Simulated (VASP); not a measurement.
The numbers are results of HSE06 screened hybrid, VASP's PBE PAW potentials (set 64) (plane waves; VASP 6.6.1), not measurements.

The input files of a VASP run:

**POSCAR**
```
O
1
    1.7614281759     1.0169612249     3.8354525407
   -1.7614281759     1.0169612249     3.8354525407
    0.0000000000    -2.0339224497     3.8354525407
O
2
Direct
  0.9463998042   0.9463998042   0.9463998042
  0.0536001958   0.0536001958   0.0536001958
```

INCAR:
```
# general
SYSTEM   = O
PREC     = Accurate
ENCUT    = 500
LREAL    = .FALSE.
LASPH    = .TRUE.
ISYM     = 3

# electronic loop
EDIFF    = 1E-6
NELM     = 60
ALGO     = Normal   # blocked Davidson

# smearing
ISMEAR   = 0   # Gaussian
SIGMA    = 0.05

# functional
GGA      = PE
LHFCALC  = .TRUE.
AEXX     = 0.25
HFSCREEN = 0.2
PRECFOCK = Fast

# spin
ISPIN    = 2   # spin-polarised

# ions
ISIF     = 2

# output
LWAVE    = .FALSE.
LCHARG   = .FALSE.
LORBIT   = 10
```

File KPOINTS:
```
K-points
0
Gamma
  6 6 6
0 0 0
```

**KPOINTS_OPT**
```
named points and PBE's band edges
9
Reciprocal
  0.000000   0.000000   0.000000 1 ! GAMMA
  0.500000   0.500000   0.500000 1 ! T
  0.500000   0.000000   0.000000 1 ! L
  0.500000   0.000000   0.500000 1 ! F
  0.355710  -0.355710   0.000000 1 ! S_0
  0.644290   0.000000   0.355710 1 ! S_2
  0.500000  -0.211430   0.211430 1 ! H_0
  0.454550   0.454550   0.454550 1 ! near an edge
  0.513120   0.000000   0.486880 1 ! near an edge
```

POTCAR, in this order: O (PBE.64 set). Program: vasp_std. Read from the step before: WAVECAR. The INCAR's line for the spin-polarised start is left out here.

The run wrote:

### OSZICAR
```
       N       E                     dE             d eps       ncg     rms          rms(c)
DAV:   1    -0.139763344607E+02   -0.13976E+02   -0.34930E-01  1595   0.709E+00    0.504E-01
DAV:   2    -0.139809405764E+02   -0.46061E-02   -0.18755E-02  1523   0.120E+00    0.237E-01
DAV:   3    -0.139807932832E+02    0.14729E-03   -0.76302E-04  1568   0.274E-01    0.131E-01
DAV:   4    -0.139806527517E+02    0.14053E-03   -0.11714E-04  1506   0.111E-01    0.713E-02
DAV:   5    -0.139806009279E+02    0.51824E-04   -0.20056E-05  1452   0.467E-02    0.413E-02
DAV:   6    -0.139805786375E+02    0.22290E-04   -0.87354E-06  1460   0.285E-02    0.242E-02
DAV:   7    -0.139805723639E+02    0.62736E-05   -0.27423E-06  1550   0.157E-02    0.143E-02
DAV:   8    -0.139805697439E+02    0.26199E-05   -0.10213E-06  1499   0.101E-02    0.844E-03
DAV:   9    -0.139805690256E+02    0.71830E-06   -0.33819E-07  1280   0.604E-03
   1 F= -.13980569E+02 E0= -.13980569E+02  d E =-.507109E-13  mag=     2.0000
       N       E                     dE             ncg
```

### OUTCAR
```
------------------------ aborting loop because EDIFF is reached ----------------------------------------
  FORCE on cell =-STRESS in cart. coord.  units (eV):
  Direction    XX          YY          ZZ          XY          YZ          ZX
  --------------------------------------------------------------------------------------
  Total        0.0086185      0.0086185     -2.3198686      0.0000000     -0.0000000      0.0000000
  in kB        0.3349696      0.3349697    -90.1647489      0.0000000     -0.0000000      0.0000000
  external PRESSURE =     -29.8316032 kB  Pullay stress =       0.0000000 kB
  volume of cell :       41.22
      direct lattice vectors                 reciprocal lattice vectors
     1.761428176  1.016961225  3.835452541     0.283860567  0.163886943  0.086908476
    -1.761428176  1.016961225  3.835452541    -0.283860567  0.163886943  0.086908476
     0.000000000 -2.033922450  3.835452541     0.000000000 -0.327773887  0.086908476
 POSITION                                       TOTAL-FORCE (eV/Angst)
 -----------------------------------------------------------------------------------
      0.00000      0.00000     10.88961         0.000000      0.000000      1.879402
      0.00000      0.00000      0.61674         0.000000     -0.000000     -1.879402
 -----------------------------------------------------------------------------------
    total drift:                                0.000000      0.000000      0.000000
  FREE ENERGIE OF THE ION-ELECTRON SYSTEM (eV)
  ---------------------------------------------------
  free  energy   TOTEN  =       -13.9805690256 eV

  energy  without entropy=      -13.9805690256  energy(sigma->0) =      -13.98056903

  exchange ACFDT corr.  =         0.00000000  see jH, gK, PRB 81, 115126

 total charge

# of ion       s       p       d       tot
------------------------------------------
    1        1.619   3.285   0.000   4.904
    2        1.619   3.285   0.000   4.904
--------------------------------------------------
tot          3.238   6.570   0.000   9.808

 magnetization (x)

# of ion       s       p       d       tot
------------------------------------------
    1        0.015   0.821   0.000   0.836
    2        0.015   0.821   0.000   0.836
--------------------------------------------------
tot          0.029   1.643   0.000   1.672
```
(Selected blocks of OUTCAR.)

The run has a spin-polarised start. Other spin orders were not tried in this run.

The structure comes from a computed database's O entry (R-3m); how it stands against other phases isn't given here. It was relaxed first with PBE, which changed the volume by +14 %, and not again with HSE06, so forces and stress remain here.
